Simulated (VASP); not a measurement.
A cell of WSi2 (MoSi2 type) near equilibrium:

```
WSi2
1.0
   -1.61452     1.61452     3.93445
    1.61452    -1.61452     3.93445
    1.61452     1.61452    -3.93445
Si W
2 1
Direct
  0.66559   0.66559   0.00000
  0.33441   0.33441   0.00000
  0.00000   0.00000   0.00000
```

Method: PBE GGA, VASP's PBE PAW potentials (set 64) (plane waves; VASP).

```csv
run,ΔE (meV/atom),σxx,σyy,σzz,"largest shear component, with its sign (GPa)",largest force (eV/Å)
as it is,0.0,0.01,0.01,0.06,0.00,0.001
after one change,47.8,7.57,17.76,22.20,0.00,0.000
```
Stress is in GPa, positive when the cell is compressed.

Task: What was changed between the two runs?
(A) atom 2 (Si) moved by -0.025 Å along z
(B) uniaxial strain of -3.0 % along z
(C) isotropic strain of +1.0 %
(D) biaxial strain of -3.0 % in the yz plane with the ions relaxed

Result: D, biaxial strain of -3.0 % in the yz plane with the ions relaxed

The compound is WSi2 in the MoSi2 type structure.
